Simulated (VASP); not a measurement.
# BeTe (P1) in VASP: a series of runs

BeTe is run at these levels: PBE; tasks: single point.

All numbers are computed with VASP 6.6.1; they aren't measurements. Logs are shortened: lines on timing, memory, paths and dates and some standing lists are left out, and cuts for length are marked.

### 1 The cell of the first run

The typed cell holds 16 atoms: a = 8.001 Å, b = 8.001 Å, c = 8.001 Å, α = 60.00°, β = 60.00°, γ = 60.00°.

### 2 Single point, PBE

The input, INCAR:

```
  PREC = Accurate
  ENCUT = 520
  EDIFF = 1E-6
  ISMEAR = -1
  SIGMA = 0.112
  LREAL = Auto
  LASPH = T
  NELM = 100
  ALGO = Normal
  ISIF = 2
  LWAVE = F
  LCHARG = F
  GGA = PE
  NBANDS = 46
```

The input, KPOINTS:

```
Automatic mesh
0
Gamma
  2 2 2
```

The input, POSCAR:

```
BeTe
1.0
    0.0000000000      5.6572472447      5.6572472447
    5.6572472447      0.0000000000      5.6572472447
    5.6572472447      5.6572472447      0.0000000000
Be Te
8 8
Direct
   -0.0114411651     -0.0093790315     -0.0052590065
    0.0154652954      0.0183223387      0.4817505550
    0.0004579082      0.4747336264     -0.0030814457
    0.0146819639      0.4682534430      0.5152103795
    0.5005938184     -0.0167054746     -0.0115538525
    0.5536904902     -0.0227714990      0.4899310354
    0.5215206040      0.5084822840     -0.0230283377
    0.4786896140      0.4902074065      0.5203872789
    0.1227259425      0.1344991596      0.1245526260
    0.1195410896      0.1135330439      0.6256688716
    0.1268202483      0.6225030209      0.1057250062
    0.1092320122      0.6186712987      0.6414383786
    0.6351690751      0.1410154914      0.1353231469
    0.6054213917      0.1351824424      0.6236024956
    0.6347634891      0.6253642181      0.1177855539
    0.6382069483      0.6122904569      0.6090143052
```

Potentials or basis: VASP PAW PBE potentials, release 64 (Be, Te).

On the command line:

```sh
cat potpaw_PBE.64/Be/POTCAR potpaw_PBE.64/Te/POTCAR > POTCAR
mpirun -np 1 vasp_std > vasp.out
```

OUTCAR:

```text
PREC = Accurate
   ENCUT = 520
   EDIFF = 1E-6
   ISMEAR = -1
   LREAL = Auto
   LASPH = T
   NELM = 100
   ISIF = 2
   GGA = PE

 ion  position               nearest neighbor table
   1  0.989  0.991  0.995-  13 2.34  11 2.41  10 2.41   9 2.66
   2  0.015  0.018  0.482-  10 2.25   9 2.34  12 2.63  14 2.68
   3  0.000  0.475  0.997-   9 2.23  12 2.33  15 2.40  11 2.51
   4  0.015  0.468  0.515-  10 2.32  12 2.44  16 2.47  11 2.68
   5  0.501  0.983  0.988-  15 2.34  14 2.39   9 2.48  13 2.87
   6  0.554  0.977  0.490-  14 2.29  13 2.34  16 2.40  10 2.84
[... 8 lines left out ...]
  15  0.635  0.625  0.118-   5 2.34   3 2.40   7 2.43   8 2.64
  16  0.638  0.612  0.609-   6 2.40   7 2.41   8 2.44   4 2.47

  LATTYP: Found a face centered cubic cell.
 ALAT       =    11.3144944894

  Lattice vectors:

 A1 = (   0.0000000000,   5.6572472447,   5.6572472447)
 A2 = (   5.6572472447,   0.0000000000,   5.6572472447)
 A3 = (   5.6572472447,   5.6572472447,   0.0000000000)

Analysis of symmetry for initial positions (statically):
=====================================================================
 Subroutine PRICEL returns:
 Original cell was already a primitive cell.

 Routine SETGRP: Setting up the symmetry group for a
 face centered cubic supercell.

 Subroutine GETGRP returns: Found  1 space group operations
 (whereof  1 operations were pure point group operations)
 out of a pool of 48 trial point group operations.

The static configuration has the point symmetry C_1 .

Analysis of symmetry for dynamics (positions and initial velocities):
=====================================================================
 Subroutine PRICEL returns:
 Original cell was already a primitive cell.

 Routine SETGRP: Setting up the symmetry group for a
 face centered cubic supercell.

 Subroutine GETGRP returns: Found  1 space group operations
 (whereof  1 operations were pure point group operations)
 out of a pool of 48 trial point group operations.

The dynamic configuration has the point symmetry C_1 .

 Subroutine INISYM returns: Found  1 space group operations
 (whereof  1 operations are pure point group operations),
 and found     1 'primitive' translations

----------------------------------------------------------------------------------------

                                     Primitive cell

  volume of cell :     362.1141

  direct lattice vectors                    reciprocal lattice vectors
     0.000000000  5.657247245  5.657247245    -0.088382208  0.088382208  0.088382208
     5.657247245  0.000000000  5.657247245     0.088382208 -0.088382208  0.088382208
     5.657247245  5.657247245  0.000000000     0.088382208  0.088382208 -0.088382208

  length of vectors
     8.000555779  8.000555779  8.000555779     0.153082474  0.153082474  0.153082474

  position of ions in fractional coordinates (direct lattice)
     0.988558835  0.990620968  0.994740994
     0.015465295  0.018322339  0.481750555
     0.000457908  0.474733626  0.996918554
     0.014681964  0.468253443  0.515210379
     0.500593818  0.983294525  0.988446147
     0.553690490  0.977228501  0.489931035
[... 8 lines left out ...]
     0.634763489  0.625364218  0.117785554
     0.638206948  0.612290457  0.609014305

  ion indices of the primitive-cell ions
   primitive index   ion index
                 1           1
                 2           2
                 3           3
                 4           4
                 5           5
                 6           6
[... 8 lines left out ...]
                15          15
                16          16

----------------------------------------------------------------------------------------

 KPOINTS: Automatic mesh

Automatic generation of k-mesh.
 Grid dimensions read from file:
 generate k-points for:    2    2    2

 Generating k-lattice:

  Cartesian coordinates                     Fractional coordinates (reciprocal lattice)
    -0.044191104  0.044191104  0.044191104     0.500000000  0.000000000  0.000000000
     0.044191104 -0.044191104  0.044191104     0.000000000  0.500000000  0.000000000
     0.044191104  0.044191104 -0.044191104     0.000000000  0.000000000  0.500000000

  Length of vectors
     0.076541237  0.076541237  0.076541237

  Shift w.r.t. Gamma in fractional coordinates (k-lattice)
     0.000000000  0.000000000  0.000000000

 Subroutine IBZKPT returns following result:
 ===========================================

 Found      8 irreducible k-points:

 Following reciprocal coordinates:
            Coordinates               Weight
  0.000000  0.000000  0.000000      1.000000
  0.500000  0.000000  0.000000      1.000000
  0.000000  0.500000  0.000000      1.000000
  0.000000  0.000000  0.500000      1.000000
  0.500000  0.500000  0.500000      1.000000
  0.500000  0.500000  0.000000      1.000000
  0.000000  0.500000  0.500000      1.000000
  0.500000  0.000000  0.500000      1.000000
[... 28 lines left out ...]
   PSTRESS=    0.0 pullay stress
   NELECT =      64.0000    total number of electrons
   NUPDOWN=      -1.0000    fix difference up-down
   EMIN   =  10.00;   EMAX   =-10.00  energy-range for DOS
   EFERMI =   0.00;   METHOD = LEGACY
   ISMEAR =    -1;   SIGMA  =   0.11  broadening in eV -4-tet -1-fermi 0-gaus
   EFERMI_NEDOS =   21; number of points for ismear=-14 and -15
   IALGO  =     38    algorithm
   IMIX   =      4    mixing-type and parameters
     AMIX     =   0.40;   BMIX     =  1.00
     AMIX_MAG =   1.60;   BMIX_MAG =  1.00
  volume/ion in A,a.u.               =      22.63       152.73
  Fermi-wavevector in a.u.,A,eV,Ry     =   0.918727  1.736142 11.484116  0.844059
  Thomas-Fermi vector in A             =   2.043841
   LORBIT       =      0    0 simple, 1 ext, 2 COOP (PROOUT), +10 PAW based schemes
   GGA     = PE    functional components
   LHFCALC =     F    Hartree Fock is set to
   AEXX    =    0.0000 exact exchange contribution
   IVDW    =     0    specifies the selected vdW correction
   LEPSILON=     F    determine dielectric tensor
   LRPA    =     F    only Hartree local field effects (RPA)
 non-spin polarized calculation
  energy-cutoff  :      520.00
  volume of cell :      362.11
 maximum number of plane-waves:      9762
 NGX is ok and might be reduce to    60
   NGX = 29   NGY = 29   NGZ = 29

 number of electron      64.0000000 magnetization

 Free energy of the ion-electron system (eV)
  ---------------------------------------------------
  ext. energy  EPLUGINS =         0.00000000
  ---------------------------------------------------
  free energy    TOTEN  =       -58.71668131 eV

  energy without entropy =      -58.71577445  energy(sigma->0) =      -58.71622788

 E-fermi :   5.9763     XC(G=0):  -8.9856

 val. band max:        5.2520711754   @ k =   0.0000   0.0000   0.0000
 cond. band min:       6.7140517508   @ k =   0.0000   0.0000   0.0000
 fundamental gap:      1.4619805754
 Fermi energy:         5.9763012573

 k-point     1 :       0.0000    0.0000    0.0000
  band No.  band energies     occupation
      1      -7.3124      2.00000
      2      -6.1020      2.00000
      3      -6.0173      2.00000
      4      -6.0001      2.00000
      5      -5.9252      2.00000
      6      -5.5833      2.00000
[... 36 lines left out ...]
     43       8.5570      0.00000
     44       8.6105      0.00000

 k-point     2 :       0.5000    0.0000    0.0000
  band No.  band energies     occupation
      1      -6.8466      2.00000
      2      -6.7225      2.00000
      3      -5.9448      2.00000
      4      -5.8969      2.00000
      5      -5.8641      2.00000
      6      -5.7410      2.00000
[... 36 lines left out ...]
     43       9.5240      0.00000
     44       9.7336      0.00000

 k-point     3 :       0.0000    0.5000    0.0000
  band No.  band energies     occupation
      1      -6.8670      2.00000
      2      -6.6776      2.00000
      3      -5.9801      2.00000
      4      -5.9231      2.00000
      5      -5.8420      2.00000
      6      -5.7608      2.00000
[... 224 lines left out ...]
     43      10.1065      0.00000
     44      10.1938      0.00000

 k-point     8 :       0.5000    0.0000    0.5000
  band No.  band energies     occupation
      1      -6.7083      2.00000
      2      -6.5232      2.00000
      3      -6.1630      2.00000
      4      -6.0891      2.00000
      5      -6.0288      2.00000
      6      -5.9262      2.00000
[... 36 lines left out ...]
     43      10.1342      0.00000
     44      10.2191      0.00000
 [bands above 44 left out]

------------------------ aborting loop because EDIFF is reached ----------------------------------------

  FORCE on cell =-STRESS in cart. coord.  units (eV):
  Direction    XX          YY          ZZ          XY          YZ          ZX
  --------------------------------------------------------------------------------------
  -------------------------------------------------------------------------------------
  Total        6.1977258      5.8625278      4.9482353      0.0284378     -1.9900221      1.8848596
  in kB       27.4218950     25.9388086     21.8935127      0.1258234     -8.8048713      8.3395786
  external PRESSURE =      25.0847388 kB  Pullay stress =       0.0000000 kB

 VOLUME and BASIS-vectors are now :
 -----------------------------------------------------------------------------
  energy-cutoff  :      520.00
  volume of cell :      362.11
      direct lattice vectors                 reciprocal lattice vectors
     0.000000000  5.657247245  5.657247245    -0.088382208  0.088382208  0.088382208
     5.657247245  0.000000000  5.657247245     0.088382208 -0.088382208  0.088382208
     5.657247245  5.657247245  0.000000000     0.088382208  0.088382208 -0.088382208

 POSITION                                       TOTAL-FORCE (eV/Angst)
 -----------------------------------------------------------------------------------
     11.23168     11.22002     11.19671         0.089673      0.514510      0.419538
      2.82904      2.81287      0.19114        -0.191660     -0.420398     -1.558011
      8.32550      5.64241      2.68828         1.315107     -0.230459      1.021806
      5.56370      2.99773      2.73209         0.012849     -1.035070      0.645654
     11.15462      8.42387      8.39472         0.987037      0.128738      0.545439
      8.30008      5.90403      8.66079         0.124660     -0.869259     -0.906416
[... 8 lines left out ...]
      4.20418      4.25736      7.12885         0.360626     -0.006092     -0.802986
      6.90922      7.05584      7.07437         0.189289      0.296400      0.135118
 -----------------------------------------------------------------------------------
    total drift:                               -0.009571     -0.013567     -0.003531

  FREE ENERGIE OF THE ION-ELECTRON SYSTEM (eV)
  ---------------------------------------------------
  free  energy   TOTEN  =       -58.7166813117 eV

  energy  without entropy=      -58.7157744450  energy(sigma->0) =      -58.71622788
```

Wall time 7.1 min (1 thread of Intel Xeon 8259CL, shared host); peak memory 0.51 GiB.

What came out:

| Quantity | Value |
| --- | --- |
| Free energy | -58.7167 eV |
| Pressure | 2.5 GPa |
| Largest force | 2.089 eV/Å |
| Band gap on the k mesh | 1.46 eV |

Forces in eV/Å, atoms in the order of the input:
```
Be   0.090  0.515  0.420
Be  -0.192 -0.420 -1.558
Be   1.315 -0.230  1.022
Be   0.013 -1.035  0.646
Be   0.987  0.129  0.545
Be   0.125 -0.869 -0.906
Be   0.478 -0.238 -0.490
Be  -0.043 -0.647  0.702
Te  -1.784  0.676 -0.852
Te   0.023  1.284  0.765
Te   0.186  0.940 -0.106
Te  -0.503 -0.762  0.807
Te  -0.974 -1.016 -0.761
Te  -0.271  1.384  0.436
Te   0.361 -0.006 -0.803
Te   0.189  0.296  0.135
```

Stress tensor (GPa, compression positive):
```
 2.74  0.01  0.83
 0.01  2.59 -0.88
 0.83 -0.88  2.19
```

Caveat: the k points lie up to 0.48 Å⁻¹ apart; the atoms stand as in a frame of molecular dynamics; spin-orbit coupling is left out, which moves the levels of the heavy elements; forces of over 1 eV/Å act on the atoms, so gaps and moduli don't describe the material at rest.

### 3 Single point, PBE

The input, INCAR:

```
ALGO = Normal
EDIFF = 1E-7
ENCUT = 520
GGA = PE
ISIF = 2
ISMEAR = -1
LASPH = T
LCHARG = T
LELF = T
LREAL = Auto
LVHAR = T
LWAVE = F
NBANDS = 46
NELM = 80
PREC = Accurate
SIGMA = 0.112
```

The input, KPOINTS:

```
k-points
0
Gamma
  2 2 2
```

The input, POSCAR:

```
BeTe
1.0
    0.0000000000      5.6572472447      5.6572472447
    5.6572472447      0.0000000000      5.6572472447
    5.6572472447      5.6572472447      0.0000000000
Be Te
8 8
Direct
    0.0234515117     -0.0075186744     -0.0060020357
   -0.0192493797     -0.0188721644      0.5212064052
    0.0363318927      0.4946141434     -0.0286454689
    0.0048576629      0.4981442172      0.4669118894
    0.4959894589      0.0220930772      0.0121958608
    0.4788040690     -0.0278352692      0.5087203856
    0.4926130819      0.4993621240      0.0091038977
    0.5111635350      0.5123317710      0.4558820551
    0.1241026721      0.1290435911      0.1281477490
    0.1204440023      0.1013865004      0.6273523759
    0.1195617711      0.6138168176      0.1048966881
    0.1082391265      0.6150927031      0.6368294232
    0.6434976840      0.1535862695      0.1408148638
    0.5876936001      0.1401303436      0.6258110786
    0.6268096208      0.6300230211      0.1190105312
    0.6465503171      0.6006944461      0.6023316381
```

Potentials or basis: VASP PAW PBE potentials, release 64 (Be, Te).

On the command line:

```sh
cat potpaw_PBE.64/Be/POTCAR potpaw_PBE.64/Te/POTCAR > POTCAR
mpirun -np 1 vasp_std > vasp.out
```

Wall time 8.4 min (1 thread of Intel Xeon 8259CL, shared host); peak memory 0.51 GiB.

It converged, with:

* Free energy: -58.4556 eV
* Pressure: 2.0 GPa
* Largest force: 2.550 eV/Å
* Band gap on the k mesh: 1.69 eV

Forces on the atoms (eV/Å):
```
Be   0.242 -0.232 -0.248
Be   0.197 -0.801  0.025
Be   0.248 -0.313 -2.167
Be   0.164  0.990 -0.324
Be  -0.322  0.090  0.240
Be  -0.033  0.565  1.035
Be  -0.020 -0.624  0.794
Be   1.160  1.031 -1.504
Te  -0.213  0.689 -0.302
Te   0.505 -0.500  0.332
Te   1.253  1.201  1.665
Te  -1.769 -1.314  1.283
Te  -1.570 -0.180 -1.673
Te  -0.363  1.020 -0.098
Te  -0.576 -1.310  1.459
Te   1.095 -0.312 -0.517
```

Stress tensor (GPa, compression positive):
```
 1.95  1.01 -0.42
 1.01  2.20 -0.72
-0.42 -0.72  1.74
```

Levels at points of the mesh, in eV from the valence-band top:
| k point | band 30 | band 31 | band 32 | band 33 | band 34 | band 35 |
| --- | --- | --- | --- | --- | --- | --- |
| (0.00, 0.00, 0.00) | -0.21 | -0.05 | 0.00 | 1.69 | 1.75 | 1.81 |
| (0.50, 0.00, 0.00) | -0.87 | -0.72 | -0.35 | 2.33 | 2.42 | 2.53 |
| (0.00, 0.50, 0.00) | -0.70 | -0.64 | -0.41 | 2.32 | 2.40 | 2.70 |
| (0.00, 0.00, 0.50) | -0.77 | -0.64 | -0.51 | 2.45 | 2.63 | 2.68 |
| (0.50, 0.50, 0.50) | -0.83 | -0.68 | -0.34 | 2.38 | 2.46 | 2.68 |
| (0.50, 0.50, 0.00) | -1.23 | -1.04 | -0.80 | 2.30 | 2.40 | 3.20 |
| (0.00, 0.50, 0.50) | -1.23 | -1.06 | -1.00 | 2.36 | 2.42 | 3.33 |
| (0.50, 0.00, 0.50) | -1.22 | -1.03 | -0.93 | 2.31 | 2.37 | 3.23 |

Caveat: the k points lie up to 0.48 Å⁻¹ apart; the atoms stand as in a frame of molecular dynamics; spin-orbit coupling is left out, which moves the levels of the heavy elements; forces of over 1 eV/Å act on the atoms, so gaps and moduli don't describe the material at rest.

### 4 Single point, PBE

The input, INCAR:

```
SYSTEM = BeTe
ALGO     = Normal         ! electronic algorithm
EDIFF    = 1E-6           ! SCF threshold, eV
ENCUT    = 520            ! plane-wave cutoff, eV
GGA      = PE             ! functional
ISIF     = 2              ! what is computed and relaxed
ISMEAR   = -1             ! smearing method
LASPH    = .True.         ! aspherical terms in the spheres
LCHARG   = .False.        ! write CHGCAR
LREAL    = Auto         
LWAVE    = .False.        ! write WAVECAR
NBANDS   = 46             ! bands
NELM     = 100            ! most SCF steps
PREC     = Accurate       ! precision mode
SIGMA    = 0.112          ! smearing width, eV
```

The input, KPOINTS:

```
k-points
0
Gamma
  2 2 2
  0 0 0
```

The input, POSCAR:

```
BeTe
1.0
    0.0000000000      5.6572472447      5.6572472447
    5.6572472447      0.0000000000      5.6572472447
    5.6572472447      5.6572472447      0.0000000000
Be Te
8 8
Direct
    0.0365842239     -0.0282382921      0.0055199992
   -0.0794787607     -0.0173722299      0.5552578603
   -0.0337138350      0.4672061138      0.0142725775
   -0.0017079862      0.4894064870      0.5173962483
    0.5274285127      0.0499139401     -0.0093325424
    0.4856597884     -0.0135137279      0.4939938771
    0.4749669554      0.5455560569     -0.0168780850
    0.4857532084      0.4919160998      0.4970997162
    0.1153997645      0.1230285632      0.1331690074
    0.1083061202      0.1029745519      0.6371820683
    0.1084304740      0.6246504434      0.1088980158
    0.1181701932      0.6140498815      0.6220783444
    0.6497667224      0.1504814909      0.1431524848
    0.5704057752      0.1307226762      0.6484919858
    0.6184629818      0.6408636291      0.1192459815
    0.6397985351      0.6069862871      0.6018843357
```

On the command line:

```sh
cat potpaw_PBE.64/Be/POTCAR potpaw_PBE.64/Te/POTCAR > POTCAR
mpirun -np 1 vasp_std > vasp.out
```

Wall time 6.7 min (1 thread of Intel Xeon 8259CL, shared host); peak memory 0.51 GiB.

It converged, with:

```
Free energy            : -58.2959 eV
Pressure               : 1.6 GPa
Largest force          : 1.996 eV/Å
Band gap on the k mesh : 1.45 eV
```

Forces on the atoms (eV/Å):
```
Be   0.483 -0.965  0.077
Be  -0.937  0.642  1.641
Be   0.094 -0.184  1.466
Be  -1.402 -0.582 -0.275
Be   0.349  0.320 -1.372
Be   0.167  0.178 -0.323
Be  -0.560  0.433 -0.124
Be   0.006 -0.131  0.647
Te  -0.088  1.732 -0.197
Te  -0.045 -0.385  0.190
Te  -0.150  1.119 -0.654
Te   1.062  0.141 -0.124
Te  -0.701 -1.183 -0.389
Te  -0.276 -0.076 -0.022
Te   0.790 -0.830 -0.123
Te   1.207 -0.228 -0.417
```

Stress tensor (GPa, compression positive):
```
 1.63 -0.67  0.24
-0.67  1.86  0.20
 0.24  0.20  1.19
```

Levels at points of the mesh, in eV from the valence-band top:
| k point | band 30 | band 31 | band 32 | band 33 | band 34 | band 35 |
| --- | --- | --- | --- | --- | --- | --- |
| (0.00, 0.00, 0.00) | -0.38 | -0.32 | 0.00 | 1.45 | 1.50 | 1.68 |
| (0.50, 0.00, 0.00) | -0.99 | -0.78 | -0.42 | 2.25 | 2.29 | 2.51 |
| (0.00, 0.50, 0.00) | -0.88 | -0.69 | -0.53 | 2.16 | 2.28 | 2.33 |
| (0.00, 0.00, 0.50) | -0.94 | -0.80 | -0.61 | 2.14 | 2.25 | 2.38 |
| (0.50, 0.50, 0.50) | -0.78 | -0.65 | -0.61 | 2.13 | 2.19 | 2.41 |
| (0.50, 0.50, 0.00) | -1.34 | -1.17 | -1.04 | 2.13 | 2.25 | 2.96 |
| (0.00, 0.50, 0.50) | -1.23 | -1.12 | -1.07 | 2.22 | 2.27 | 3.02 |
| (0.50, 0.00, 0.50) | -1.30 | -1.16 | -1.08 | 2.21 | 2.32 | 3.08 |

Caveat: the k points lie up to 0.48 Å⁻¹ apart; the atoms stand as in a frame of molecular dynamics; spin-orbit coupling is left out, which moves the levels of the heavy elements; forces of over 1 eV/Å act on the atoms, so gaps and moduli don't describe the material at rest.

### 5 Summary

```tsv
cell	gap on the mesh (eV)	pressure (GPa)	largest force (eV/Å)
as given, atomic positions A	1.46	2.5	2.09
as given, atomic positions B	1.69	2.0	2.55
as given, atomic positions C	1.45	1.6	2.00
```

Alike in all rows: task single point; level PBE; potentials or basis VASP PAW PBE potentials, release 64 (Be, Te); no spin polarisation; k mesh 2 × 2 × 2; cutoff (eV) 520; smearing fermi-dirac 0.112 eV.

Caveats: all runs use coarse meshes; the atoms stand as in a frame of molecular dynamics; spin-orbit coupling is left out, which moves the levels of the heavy elements; forces of over 1 eV/Å act on the atoms, so gaps and moduli don't describe the material at rest.

Absolute energies hang on the potentials; compare differences alone.
